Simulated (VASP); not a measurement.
Method: PBE GGA, VASP's PBE PAW potentials (set 64) (plane waves; VASP).

The input files of a VASP run:

**KPOINTS**
```
K-points
0
gamma
4 4 1
```

File POSCAR:
```
Si on Au
1
    7.6805940000     0.0000000000     0.0000000000
   -3.8402970000     6.6515890000     0.0000000000
    0.0000000000     0.0000000000    31.3218430000
Au Si
28 24
Direct
  1.0000000000   1.0000000000   0.2300722271
  0.2381654979   0.0464859578   0.3089728688
  0.1932765024   0.2354001224   0.3868480699
  1.0000000000   1.0000000000   0.4678849205
  0.1435263444   0.4281441398   0.2301417466
  0.3797118917   0.4761510148   0.3092642257
  0.3333330000   0.6666670000   0.3884930641
  0.1490429849   0.4204971244   0.4651450936
  0.2846177954   0.8564736556   0.2301417466
  0.5238489852   0.9035608770   0.3092642257
  0.4752705364   0.0930427231   0.3873035171
  0.2714541395   0.8509570151   0.4651450936
  0.4295008275   0.2857677581   0.2305421703
  0.6666670000   0.3333330000   0.3098101382
  0.6177721867   0.5247294636   0.3873035171
  0.4332634224   0.2885540307   0.4678238391
  0.5718558602   0.7153822046   0.2301417466
  0.8083204598   0.7618345021   0.3089728688
  0.7645998776   0.9578763800   0.3868480699
  0.5795028756   0.7285458605   0.4651450936
  0.7142322419   0.1437330695   0.2305421703
  0.9535140422   0.1916795402   0.3089728688
  0.9069572769   0.3822278133   0.3873035171
  0.7114459693   0.1447093917   0.4678238391
  0.8562669305   0.5704991725   0.2305421703
  0.0964391230   0.6202881083   0.3092642257
  0.0421236200   0.8067234976   0.3868480699
  0.8552906083   0.5667365776   0.4678238391
  0.5003912392   0.4964241219   0.5646552195
  0.1662328700   0.3342097052   0.5395790907
  0.3333330000   0.6666670000   0.6641179957
  0.5000454154   0.4972559169   0.6406730105
  0.1627671794   0.3258672903   0.7545340748
  0.3333330000   0.6666670000   0.7415271341
  0.5035758781   0.0039671173   0.5646552195
  0.1679778352   0.8337671300   0.5395790907
  0.3331334332   0.1651678854   0.6668457179
  0.5027440831   0.0027894984   0.6406730105
  0.1631011109   0.8372328206   0.7545340748
  0.3592068379   0.1797071823   0.7433492126
  0.9960328827   0.4996087608   0.5646552195
  0.6666670000   0.3333330000   0.5351084525
  0.8320334523   0.6668665668   0.6668457179
  0.9972105016   0.4999545846   0.6406730105
  0.6666670000   0.3333330000   0.7825226901
  0.8204993444   0.6407931621   0.7433492126
  1.0000000000   1.0000000000   0.5650926461
  0.6657902948   0.8320221648   0.5395790907
  0.8348321146   0.1679665477   0.6668457179
  1.0000000000   1.0000000000   0.6418441605
  0.6741327097   0.8368988891   0.7545340748
  0.8202928177   0.1795006556   0.7433492126
```

### INCAR
```
! general
SYSTEM   =  Si on Au
PREC     =  Normal
ENCUT    =  350   ! plane-wave cut-off (eV)
LREAL    =  Auto
LASPH    =  .True.   ! aspherical one-centre terms
SYMPREC  =  1E-4

! electronic loop
EDIFF    =  1E-6   ! SCF stop (eV)
NELM     =  100   ! most electronic steps
NELMIN   =  4
ALGO     =  Normal   ! blocked Davidson
LMAXMIX  =  6

! smearing
ISMEAR   =  1
SIGMA    =  0.1

! functional
GGA      =  PE

! output
LWAVE    =  .False.
LCHARG   =  .False.
LORBIT   =  11   ! lm-projected
LVHAR    =  .True.

! other
LDIPOL   =  .True.
IDIPOL   =  3
DIPOL    =  0.5 0.5 0.5
```

POTCAR, in this order: Au Si (PBE.64 set). Program: vasp_std. Read from the step before: WAVECAR.

The run wrote:

### OSZICAR
```
       N       E                     dE             d eps       ncg     rms          rms(c)
DAV:   1    -0.212583702254E+03   -0.21258E+03   -0.29970E-02  3182   0.293E-01    0.400E-01
DAV:   2    -0.214012297450E+03   -0.14286E+01   -0.63229E+00  3340   0.611E+00    0.338E+00
DAV:   3    -0.212588841235E+03    0.14235E+01   -0.29015E+00  3400   0.601E+00    0.613E-01
DAV:   4    -0.212578818802E+03    0.10022E-01   -0.40956E-02  2576   0.692E-01    0.262E-01
DAV:   5    -0.212576677972E+03    0.21408E-02   -0.89826E-03  2240   0.157E-01    0.753E-02
DAV:   6    -0.212576522735E+03    0.15524E-03   -0.10671E-03  2256   0.593E-02    0.196E-02
DAV:   7    -0.212576529348E+03   -0.66128E-05   -0.47329E-05  2136   0.130E-02    0.150E-02
DAV:   8    -0.212576531441E+03   -0.20936E-05   -0.83620E-06  1488   0.944E-03    0.146E-02
DAV:   9    -0.212576548586E+03   -0.17144E-04   -0.13130E-04  2104   0.148E-02    0.233E-02
DAV:  10    -0.212576529811E+03    0.18774E-04   -0.64908E-05  1624   0.111E-02    0.320E-03
DAV:  11    -0.212576530094E+03   -0.28311E-06   -0.89380E-07  1200   0.179E-03
   1 F= -.21257653E+03 E0= -.21257556E+03  d E =-.291729E-02
```

### OUTCAR
```
------------------------ aborting loop because EDIFF is reached ----------------------------------------
  FORCE on cell =-STRESS in cart. coord.  units (eV):
  Direction    XX          YY          ZZ          XY          YZ          ZX
  --------------------------------------------------------------------------------------
  Total       -4.6815047     -4.6815040     -2.6824869     -0.0000027      0.0000000      0.0000000
  in kB       -4.6873623     -4.6873616     -2.6858433     -0.0000028      0.0000000      0.0000000
  external PRESSURE =      -4.0201891 kB  Pullay stress =       0.0000000 kB
  volume of cell :     1600.18
      direct lattice vectors                 reciprocal lattice vectors
     7.680594000  0.000000000  0.000000000     0.130198263  0.075170008  0.000000000
    -3.840297000  6.651589000  0.000000000     0.000000000  0.150340016  0.000000000
     0.000000000  0.000000000 31.321843000     0.000000000  0.000000000  0.031926602
 POSITION                                       TOTAL-FORCE (eV/Angst)
 -----------------------------------------------------------------------------------
      0.00000      0.00000      7.20629        -0.000000      0.000000     -0.006320
      1.65073      0.30921      9.67760        -0.000199      0.006712      0.001583
      0.58047      1.56578     12.11679        -0.000427      0.005050      0.005937
      0.00000      0.00000     14.65502        -0.000000      0.000000      0.006146
     -0.54183      2.84784      7.20846        -0.001897      0.000803     -0.000421
      1.08785      3.16716      9.68673         0.001014      0.001439     -0.001467
     -0.00000      4.43439     12.16832        -0.000000     -0.000000      0.009619
     -0.47010      2.79697     14.56920        -0.000819      0.003585      0.013804
     -1.10308      5.69691      7.20846         0.001644      0.001241     -0.000421
      0.55353      6.01012      9.68673        -0.001753      0.000158     -0.001467
      3.29305      0.61888     12.13106        -0.008268      0.004977     -0.001717
     -1.18300      5.66022     14.56920         0.003514     -0.001083      0.013804
      2.20139      1.90081      7.22101         0.000462     -0.002090     -0.001203
      3.84030      2.21719      9.70382         0.000000      0.000000      0.013223
      2.72974      3.49028     12.13106         0.008444      0.004672     -0.001717
      2.21959      1.91934     14.65310         0.008968     -0.003477     -0.009467
      1.64491      4.75843      7.20846         0.000253     -0.002045     -0.000421
      3.28271      5.06741      9.67760         0.005912     -0.003184      0.001583
      2.19405      6.37140     12.11679        -0.004160     -0.002895      0.005937
      1.65309      4.84599     14.56920        -0.002695     -0.002502      0.013804
      4.93375      0.95605      7.22101         0.001579      0.001445     -0.001203
      6.58745      1.27497      9.67760        -0.005714     -0.003528      0.001583
      5.49810      2.54242     12.13106        -0.000176     -0.009649     -0.001717
      4.90860      0.96255     14.65310        -0.001472      0.009505     -0.009467
      4.38575      3.79473      7.22101        -0.002041      0.000645     -0.001203
     -1.64138      4.12590      9.68673         0.000739     -0.001597     -0.001467
     -2.77452      5.36599     12.11679         0.004587     -0.002155      0.005937
      4.39270      3.76970     14.65310        -0.007495     -0.006028     -0.009467
      1.93689      3.30201     17.68604        -0.002068     -0.007932     -0.013339
     -0.00670      2.22303     16.90061         0.004247     -0.005412     -0.004523
     -0.00000      4.43439     20.80140        -0.000000      0.000000     -0.004001
      1.93104      3.30754     20.06706         0.003962     -0.004690     -0.005451
     -0.00128      2.16754     23.63340        -0.001552      0.002839      0.000464
     -0.00000      4.43439     23.22600        -0.000000      0.000000     -0.017608
      3.85253      0.02639     17.68604         0.007903      0.002176     -0.013339
     -1.91174      5.54588     16.90061        -0.006810     -0.000972     -0.004523
      1.92437      1.09863     20.88684        -0.008477      0.002767     -0.001432
      3.85066      0.01855     20.06706         0.002081      0.005776     -0.005451
     -1.96251      5.56893     23.63340         0.003235     -0.000075      0.000464
      2.06879      1.19534     23.28307         0.006213      0.003365      0.018493
      5.73148      3.32319     17.68604        -0.005836      0.005757     -0.013339
      3.84030      2.21719     16.76058         0.000000      0.000000     -0.007935
      3.82955      4.43572     20.88684         0.006635      0.005958     -0.001432
      5.73919      3.32549     20.06706        -0.006043     -0.001086     -0.005451
      3.84030      2.21719     24.51005        -0.000000      0.000000      0.011747
      3.84109      4.26229     23.28307        -0.000192     -0.007064      0.018493
      0.00000      0.00000     17.69974        -0.000000      0.000000     -0.002476
      1.91845      5.53427     16.90061         0.002563      0.006384     -0.004523
      5.76697      1.11724     20.88684         0.001842     -0.008725     -0.001432
      0.00000      0.00000     20.10374        -0.000000      0.000000     -0.006173
      1.96380      5.56671     23.63340        -0.001683     -0.002764      0.000464
      5.61100      1.19396     23.28307        -0.006021      0.003698      0.018493
 -----------------------------------------------------------------------------------
    total drift:                                0.000235     -0.000118     -0.019633
  FREE ENERGIE OF THE ION-ELECTRON SYSTEM (eV)
  ---------------------------------------------------
  free  energy   TOTEN  =      -212.5765300943 eV

  energy  without entropy=     -212.5736128022  energy(sigma->0) =     -212.57555766

 total charge

# of ion       s       p       d       tot
------------------------------------------
    1        0.549   0.247   8.759   9.555
    2        0.523   0.307   8.770   9.600
    3        0.529   0.313   8.765   9.608
    4        0.527   0.304   8.764   9.595
    5        0.551   0.244   8.763   9.558
    6        0.527   0.305   8.770   9.602
    7        0.536   0.325   8.746   9.608
    8        0.588   0.365   8.713   9.665
    9        0.551   0.244   8.763   9.558
   10        0.527   0.305   8.770   9.602
   11        0.530   0.311   8.761   9.603
   12        0.588   0.365   8.713   9.665
   13        0.548   0.248   8.760   9.556
   14        0.525   0.308   8.763   9.595
   15        0.530   0.311   8.761   9.603
   16        0.542   0.316   8.758   9.616
   17        0.551   0.244   8.763   9.558
   18        0.523   0.307   8.770   9.600
   19        0.529   0.313   8.765   9.608
   20        0.588   0.365   8.713   9.665
   21        0.548   0.248   8.760   9.556
   22        0.523   0.307   8.770   9.600
   23        0.530   0.311   8.761   9.603
   24        0.542   0.316   8.758   9.616
   25        0.548   0.248   8.760   9.556
   26        0.527   0.305   8.770   9.602
   27        0.529   0.313   8.765   9.608
   28        0.542   0.316   8.758   9.616
   29        0.768   0.899   0.000   1.667
   30        0.759   0.879   0.000   1.638
   31        0.767   0.896   0.000   1.663
   32        0.764   0.926   0.000   1.690
...
```
(Selected blocks of OUTCAR.)

The cell is a stack of two materials on one in-plane lattice.
